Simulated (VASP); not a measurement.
# Si22N (a cell with a defect) in VASP: single point with HSE06

Aim: the single point of Si22N (a cell with a defect) with HSE06.

Everything below comes from runs of VASP 6.6.1. Logs are shortened: lines on timing, memory, paths and dates and some standing lists are left out, and cuts for length are marked.

## (1) The cell of the first run

The cell holds a defect, 23 atoms: a = 7.683 Å, b = 7.683 Å, c = 11.525 Å, α = 60.00°, β = 60.00°, γ = 60.00°.

## (2) Single point, HSE06, collinear spin

POSCAR

```
Si22N
1.0
    0.0000000000      5.4327900000      5.4327900000
    5.4327900000      0.0000000000      5.4327900000
    8.1491840000      8.1491840000      0.0000000000
Si N
22 1
Direct
    0.9876560000      0.0145250000      0.9914390000
    0.9997940000      0.0087600000      0.6596060000
    0.1149770000      0.1376380000      0.0754110000
    0.1350940000      0.1257160000      0.7423310000
    0.9732150000      0.9911960000      0.3268780000
    0.4946790000      0.5184050000      0.0505190000
    0.5256560000      0.5437690000      0.6795870000
    0.1159050000      0.0960480000      0.4129170000
    0.6299200000      0.6740690000      0.1117500000
    0.6378800000      0.6299700000      0.7998930000
    0.9989050000      0.5116140000      0.0090510000
    0.4975310000      0.9146590000      0.3013570000
    0.0127490000      0.4993330000      0.6851790000
    0.1231900000      0.6401720000      0.0904880000
    0.6510170000      0.8560130000      0.4676730000
    0.1445360000      0.6371040000      0.7584160000
    0.4977830000      0.0383860000      0.9726280000
    0.0149620000      0.4768170000      0.3341380000
    0.5110470000      0.9914060000      0.6610550000
    0.6108950000      0.1556480000      0.0736040000
    0.0778060000      0.6234980000      0.4387870000
    0.6284180000      0.1672520000      0.7183050000
    0.5715170000      0.6897170000      0.2704830000
```

INCAR.step1

```
SYSTEM = Si22N
PREC     = Accurate       ! precision mode
ENCUT    = 520            ! plane-wave cutoff, eV
EDIFF    = 1E-5           ! SCF threshold, eV
ISMEAR   = -1             ! smearing method
SIGMA    = 0.05           ! smearing width, eV
LREAL    = .FALSE.        ! projectors in reciprocal space
LASPH    = .TRUE.         ! aspherical terms in the spheres
NELM     = 200            ! most SCF steps
ALGO     = Normal         ! electronic algorithm
ISIF     = 2              ! what is computed and relaxed
LWAVE    = .TRUE.         ! write WAVECAR
LCHARG   = .FALSE.        ! write CHGCAR
ISPIN    = 2              ! spin polarisation
MAGMOM   = 0 0 0 0 0 0 0.143 0 0.143 0 0 0.143 0 0 0.143 0 0 0.143 0 0 0.143 0 0.143 ! initial moments
LORBIT   = 11             ! projections on sites
NBANDS   = 68             ! bands
GGA      = PE             ! functional
ISYM     = 0            
GGA_COMPAT= .FALSE.
```

INCAR.step2

```
SYSTEM = Si22N
PREC     = Accurate       ! precision mode
ENCUT    = 520            ! plane-wave cutoff, eV
EDIFF    = 1E-6           ! SCF threshold, eV
ISMEAR   = -1             ! smearing method
SIGMA    = 0.05           ! smearing width, eV
LREAL    = .FALSE.        ! projectors in reciprocal space
LASPH    = .TRUE.         ! aspherical terms in the spheres
NELM     = 200            ! most SCF steps
ALGO     = Normal         ! electronic algorithm
ISIF     = 2              ! what is computed and relaxed
LWAVE    = .FALSE.        ! write WAVECAR
LCHARG   = .FALSE.        ! write CHGCAR
ISPIN    = 2              ! spin polarisation
MAGMOM   = 0 0 0 0 0 0 0.143 0 0.143 0 0 0.143 0 0 0.143 0 0 0.143 0 0 0.143 0 0.143 ! initial moments
LORBIT   = 11             ! projections on sites
GGA      = PE             ! functional
LHFCALC  = .TRUE.         ! exact exchange
HFSCREEN = 0.2079         ! screening, 1/A
PRECFOCK = Fast         
NBANDS   = 68             ! bands
ISTART   = 1            
ISYM     = 0            
GGA_COMPAT= .FALSE.
```

KPOINTS

```
Automatic mesh
0
Gamma
  1 1 1
  0.25 0.25 0.25
```

Potentials or basis: VASP PAW PBE potentials, release 64 (Si, N).

Run with:

```console
> cat potpaw_PBE.64/Si/POTCAR potpaw_PBE.64/N/POTCAR > POTCAR
> cp INCAR.step1 INCAR
> mpirun -np 1 vasp_std > vasp.out
> cp INCAR.step2 INCAR
> mpirun -np 1 vasp_std > vasp.out
```

OUTCAR:

```text
SYSTEM = Si22N
   PREC = Accurate
   ENCUT = 520
   EDIFF = 1E-6
   ISMEAR = -1
   LREAL = .FALSE.
   LASPH = .TRUE.
   NELM = 200
   ISIF = 2
   ISPIN = 2
   LORBIT = 11
   GGA = PE
   LHFCALC = .TRUE.
   HFSCREEN = 0.2079
   PRECFOCK = Fast
   ISTART = 1
   ISYM = 0

 ion  position               nearest neighbor table
   1  0.988  0.015  0.991-   4 2.35  14 2.36   3 2.36  20 2.37
   2  1.000  0.009  0.660-   8 2.34  22 2.35  16 2.35   4 2.36
   3  0.115  0.138  0.075-  11 2.36   1 2.36   5 2.38  17 2.41
   4  0.135  0.126  0.742-   1 2.35  19 2.36   2 2.36  13 2.36
   5  0.973  0.991  0.327-  21 2.33   8 2.37   3 2.38  15 2.59
   6  0.495  0.518  0.051-  10 2.36  20 2.38  14 2.38   9 2.41
   7  0.526  0.544  0.680-  10 2.41  16 2.41  22 2.44  15 2.60
   8  0.116  0.096  0.413-   2 2.34   5 2.37  18 2.40  12 2.48
   9  0.630  0.674  0.112-  23 1.71  11 2.36  17 2.39   6 2.41  12 3.03
  10  0.638  0.630  0.800-   6 2.36  19 2.37  13 2.38   7 2.41
  11  0.999  0.512  0.009-  14 2.35   3 2.36   9 2.36  16 2.36
  12  0.498  0.915  0.301-  23 1.69  20 2.35   8 2.48  15 2.48   9 3.03
  13  0.013  0.499  0.685-  21 2.36   4 2.36  16 2.38  10 2.38
  14  0.123  0.640  0.090-  18 2.31  11 2.35   1 2.36   6 2.38
  15  0.651  0.856  0.468-  19 2.45  12 2.48   5 2.59   7 2.60  21 2.77
  16  0.145  0.637  0.758-   2 2.35  11 2.36  13 2.38   7 2.41
  17  0.498  0.038  0.973-  22 2.39   9 2.39  20 2.40   3 2.41
  18  0.015  0.477  0.334-  14 2.31  21 2.33   8 2.40
  19  0.511  0.991  0.661-   4 2.36  10 2.37  22 2.40  15 2.45
  20  0.611  0.156  0.074-  12 2.35   1 2.37   6 2.38  17 2.40
  21  0.078  0.623  0.439-   5 2.33  18 2.33  13 2.36  15 2.77
  22  0.628  0.167  0.718-   2 2.35  17 2.39  19 2.40   7 2.44
  23  0.572  0.690  0.270-  12 1.69   9 1.71

IMPORTANT INFORMATION: All symmetrisations will be switched off!
NOSYMM: (Re-)initialisation of all symmetry stuff for point group C_1.

----------------------------------------------------------------------------------------

                                     Primitive cell

  volume of cell :     481.0497

  direct lattice vectors                    reciprocal lattice vectors
     0.000000000  5.432790000  5.432790000    -0.092033743  0.092033743  0.092033743
     5.432790000  0.000000000  5.432790000     0.092033743 -0.092033743  0.092033743
     8.149184000  8.149184000  0.000000000     0.061355836  0.061355836 -0.061355836

  length of vectors
     7.683125300  7.683125300 11.524686535     0.159407119  0.159407119  0.106271426

  position of ions in fractional coordinates (direct lattice)
     0.987656000  0.014525000  0.991439000
     0.999794000  0.008760000  0.659606000
     0.114977000  0.137638000  0.075411000
     0.135094000  0.125716000  0.742331000
     0.973215000  0.991196000  0.326878000
     0.494679000  0.518405000  0.050519000
[... 15 lines left out ...]
     0.628418000  0.167252000  0.718305000
     0.571517000  0.689717000  0.270483000

  ion indices of the primitive-cell ions
   primitive index   ion index
                 1           1
                 2           2
                 3           3
                 4           4
                 5           5
                 6           6
[... 15 lines left out ...]
                22          22
                23          23

----------------------------------------------------------------------------------------

 KPOINTS: Automatic mesh

Automatic generation of k-mesh.
 Grid dimensions read from file:
 generate k-points for:    1    1    1

 Generating k-lattice:

  Cartesian coordinates                     Fractional coordinates (reciprocal lattice)
    -0.092033743  0.092033743  0.092033743     1.000000000  0.000000000  0.000000000
     0.092033743 -0.092033743  0.092033743     0.000000000  1.000000000  0.000000000
     0.061355836  0.061355836 -0.061355836     0.000000000  0.000000000  1.000000000

  Length of vectors
     0.159407119  0.159407119  0.106271426

  Shift w.r.t. Gamma in fractional coordinates (k-lattice)
     0.250000000  0.250000000  0.250000000

 Subroutine IBZKPT returns following result:
 ===========================================

 Found      1 irreducible k-points:

 Following reciprocal coordinates:
            Coordinates               Weight
  0.250000  0.250000  0.250000      2.000000
   k-points           NKPTS =      1   k-points in BZ     NKDIM =      2   number of bands    NBANDS=     68
   number of dos      NEDOS =    301   number of ions     NIONS =     23
   total plane-waves  NPLWV = 324000
   dimension x,y,z NGX =    60 NGY =   60 NGZ =   90
   dimension x,y,z NGXF=   120 NGYF=  120 NGZF=  180
   ions per type =              22   1
   NGX,Y,Z   is equivalent  to a cutoff of  12.98, 12.98, 12.98 a.u.
   NGXF,Y,Z  is equivalent  to a cutoff of  25.97, 25.97, 25.97 a.u.
 SYSTEM =  Si22N
   PREC   = accura    normal or accurate (medium, high low for compatibility)
   ISTART =      1    job   : 0-new  1-cont  2-samecut
   ICHARG =      0    charge: 1-file 2-atom 10-const
   ISPIN  =      2    spin polarized calculation?
   LNONCOLLINEAR =      F non collinear calculations
   LSORBIT =      F    spin-orbit coupling
   LASPH  =      T    aspherical Exc in radial PAW
   ENCUT  =  520.0 eV  38.22 Ry    6.18 a.u.  14.29 14.29 21.43*2*pi/ulx,y,z
   NELM   =    200;   NELMIN=  2; NELMDL=  0     # of ELM steps
   EDIFF  = 0.1E-05   stopping-criterion for ELM
   LREAL  =      F    real-space projection
   EDIFFG = 0.1E-04   stopping-criterion for IOM
   NSW    =      0    number of steps for IOM
   IBRION =     -1    ionic relax: 0-MD 1-quasi-New 2-CG
   NFREE  =      0    steps in history (QN), initial steepest desc. (CG)
   ISIF   =      2    stress and relaxation
   ISYM   =      0    0-nonsym 1-usesym 2-fastsym
   POTIM  = 0.5000    time-step for ionic-motion
   TEBEG  =    0.0;   TEEND  =   0.0 temperature during run
   PSTRESS=    0.0 pullay stress
   NELECT =      93.0000    total number of electrons
   NUPDOWN=      -1.0000    fix difference up-down
   EMIN   =  10.00;   EMAX   =-10.00  energy-range for DOS
   EFERMI =   0.00;   METHOD = LEGACY
   ISMEAR =    -1;   SIGMA  =   0.05  broadening in eV -4-tet -1-fermi 0-gaus
   EFERMI_NEDOS =   21; number of points for ismear=-14 and -15
   IALGO  =     38    algorithm
   IMIX   =      1    mixing-type and parameters
     AMIX     =   0.40;   BMIX     =  1.00
     AMIX_MAG =   1.60;   BMIX_MAG =  1.00
  volume/ion in A,a.u.               =      20.92       141.14
  Fermi-wavevector in a.u.,A,eV,Ry     =   0.946613  1.788839 12.191858  0.896076
  Thomas-Fermi vector in A             =   2.074628
   LORBIT       =     11    0 simple, 1 ext, 2 COOP (PROOUT), +10 PAW based schemes
   GGA     = PE    functional components
   LHFCALC =     T    Hartree Fock is set to
   PRECFOCK=fast      Normal, Fast or Accurate (Low or Medium for compatibility)
   ENCUT4O =  -1.0   cutoff for four orbital integrals eV
   NKREDX  =     1    reduce k-point grid by
   NKREDY  =     1    reduce k-point grid by
   NKREDZ  =     1    reduce k-point grid by
   AEXX    =    0.2500 exact exchange contribution
   HFSCREEN=    0.2079 screening length (either q_TF or 0.3 A-1)
   HFSCREENC=   0.2079 screening length for correlation (either q_TF or 0.3 A-1)
   ENCUTFOCK=  -1.0 apply spherical cutoff to Coloumb kernel
   IVDW    =     0    specifies the selected vdW correction
   LEPSILON=     F    determine dielectric tensor
   LRPA    =     F    only Hartree local field effects (RPA)
 spin polarized calculation
  energy-cutoff  :      520.00
  volume of cell :      481.05
 maximum number of plane-waves:     12943
 NGX is ok and might be reduce to    60
  NGX = 30; NGY = 30; NGZ = 48

 number of electron      93.0000000 magnetization       0.9996714

 Free energy of the ion-electron system (eV)
  ---------------------------------------------------
  ext. energy  EPLUGINS =         0.00000000
  ---------------------------------------------------
  free energy    TOTEN  =      -141.28327981 eV

  energy without entropy =     -141.28287847  energy(sigma->0) =     -141.28307914

 E-fermi :   4.9040     XC(G=0):  -7.6141

 val. band max:        4.5168100796   @ k =   0.2500   0.2500   0.2500
 cond. band min:       5.2886166266   @ k =   0.2500   0.2500   0.2500
 fundamental gap:      0.7718065470
 Fermi energy:         4.9039628761

 spin component 1

 k-point     1 :       0.2500    0.2500    0.2500
  band No.  band energies     occupation
      1     -11.9028      1.00000
      2      -8.1172      1.00000
      3      -6.8106      1.00000
      4      -6.6584      1.00000
      5      -6.5358      1.00000
      6      -5.8512      1.00000
[... 50 lines left out ...]
     57       7.9061      0.00000
     58       8.0125      0.00000
 Fermi energy:         4.9039628761

 spin component 2

 k-point     1 :       0.2500    0.2500    0.2500
  band No.  band energies     occupation
      1     -11.8339      1.00000
      2      -8.0659      1.00000
      3      -6.7741      1.00000
      4      -6.6082      1.00000
      5      -6.4497      1.00000
      6      -5.8118      1.00000
[... 50 lines left out ...]
     57       7.9593      0.00000
     58       8.0690      0.00000
 [bands above 58 left out]

------------------------ aborting loop because EDIFF is reached ----------------------------------------

  FORCE on cell =-STRESS in cart. coord.  units (eV):
  Direction    XX          YY          ZZ          XY          YZ          ZX
  --------------------------------------------------------------------------------------
  -------------------------------------------------------------------------------------
  Total       -9.4590540     -2.9814519    -15.6672804    -11.2298475     -0.3529543     -0.0547516
  in kB      -31.5041909     -9.9299812    -52.1812216    -37.4019706     -1.1755446     -0.1823551
  external PRESSURE =     -31.2051312 kB  Pullay stress =       0.0000000 kB

 VOLUME and BASIS-vectors are now :
 -----------------------------------------------------------------------------
  energy-cutoff  :      520.00
  volume of cell :      481.05
      direct lattice vectors                 reciprocal lattice vectors
     0.000000000  5.432790000  5.432790000    -0.092033743  0.092033743  0.092033743
     5.432790000  0.000000000  5.432790000     0.092033743 -0.092033743  0.092033743
     8.149184000  8.149184000  0.000000000     0.061355836  0.061355836 -0.061355836

 POSITION                                       TOTAL-FORCE (eV/Angst)
 -----------------------------------------------------------------------------------
      8.15833     13.44515      5.44464         0.028528      0.036661     -0.008100
      5.42284     10.80692      5.47926        -0.031008     -0.016864     -0.016399
      1.36230      1.23918      1.37240        -0.029980     -0.047562      0.007387
      6.73238      6.78333      1.41693         0.054334     -0.000894      0.009252
      8.04875      7.95106     10.67223        -0.143042      0.237433     -0.054762
      3.22807      3.09918      5.50387        -0.123147     -0.095892     -0.046833
[... 15 lines left out ...]
      6.76224      9.26766      4.32271         0.020844      0.073617      0.031474
      5.95130      5.30915      6.85202         0.025299     -0.162792      0.071445
 -----------------------------------------------------------------------------------
    total drift:                               -0.000161      0.001012     -0.001159

  FREE ENERGIE OF THE ION-ELECTRON SYSTEM (eV)
  ---------------------------------------------------
  free  energy   TOTEN  =      -141.2832798105 eV

  energy  without entropy=     -141.2828784729  energy(sigma->0) =     -141.28307914

 total charge

# of ion       s       p       d       tot
------------------------------------------
    1        0.750   0.959   0.000   1.709
    2        0.753   0.968   0.000   1.720
    3        0.762   0.933   0.000   1.695
    4        0.757   0.954   0.000   1.711
    5        0.779   0.875   0.000   1.655
    6        0.768   0.927   0.000   1.695
[... 15 lines left out ...]
   22        0.763   0.908   0.000   1.671
   23        1.250   2.527   0.000   3.777
--------------------------------------------------
tot         18.120  22.661   0.000  40.782

 magnetization (x)

# of ion       s       p       d       tot
------------------------------------------
    1       -0.000   0.001   0.000   0.001
    2       -0.000   0.002   0.000   0.001
    3       -0.001   0.004   0.000   0.003
    4        0.001   0.005   0.000   0.006
    5        0.003   0.031   0.000   0.033
    6        0.007   0.006   0.000   0.012
[... 15 lines left out ...]
   22       -0.000   0.006   0.000   0.006
   23        0.007   0.021   0.000   0.028
--------------------------------------------------
tot          0.107   0.286   0.000   0.392
```

Wall time 25 min (1 thread of AMD EPYC 7R13, shared host); peak memory 1 GiB.

Results:

| Quantity | Value |
| --- | --- |
| Free energy | -141.2833 eV |
| Pressure | -3.1 GPa |
| Largest force | 0.306 eV/Å |
| Net moment | 1.00 μB per cell |
| Site moments | Si +0.00, +0.01, +0.03, +0.04, +0.02, -0.01, +0.15 (each value once); N +0.03 μB |
| Valence electrons inside the program's atomic spheres | Si 1.71, 1.72, 1.70, 1.66, 1.64, 1.68, 1.69, 1.65, 1.60, 1.67 (each value once); N 3.78 |

Forces on the atoms (eV/Å):
```
Si   0.029  0.037 -0.008
Si  -0.031 -0.017 -0.016
Si  -0.030 -0.048  0.007
Si   0.054 -0.001  0.009
Si  -0.143  0.237 -0.055
Si  -0.123 -0.096 -0.047
Si   0.026  0.049 -0.050
Si   0.076  0.010  0.011
Si   0.291  0.084  0.042
Si  -0.049 -0.128  0.006
Si   0.007  0.055  0.023
Si  -0.295 -0.070  0.024
Si  -0.048  0.007 -0.017
Si  -0.002  0.028  0.026
Si   0.091 -0.099 -0.028
Si  -0.012 -0.079  0.034
Si   0.089  0.053 -0.012
Si  -0.065  0.153  0.098
Si   0.009  0.021 -0.070
Si   0.034  0.102 -0.060
Si   0.048 -0.208 -0.021
Si   0.021  0.074  0.031
N    0.025 -0.163  0.071
```

Caveat: the k points lie up to 1.00 Å⁻¹ apart; the PAW data sets were made with another functional, which shifts forces and pressure a little.
